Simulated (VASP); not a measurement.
A 62-atom supercell of CdTe (zinc blende) holds Cd vacancy with a neighbouring Te vacancy in charge state +1. It is relaxed twice, with the total moment held at 1 and at 3 μB. These are PBE GGA, VASP's PBE PAW potentials (set 64) (plane waves; VASP) values and carry that method's errors. Run with PREC = Normal, LREAL = Auto, ISYM = 0, NELECT = 557.0, EDIFF = 1E-5, 400 eV cut-off, 1×1×1 Γ-centred mesh, Gaussian smearing of 0.050 eV, potentials Cd Te.

The cell is charged, with a uniform compensating background. The supercell is sampled at Γ alone, which is coarse: total energies, pressure and levels can be off, energies of defects by several tenths of an eV.

Which spin state lies lower, and by how much?

The state with 1 μB lies lower, by 0.62 eV.

The cell is a supercell with a defect, built from CdTe (zinc blende).
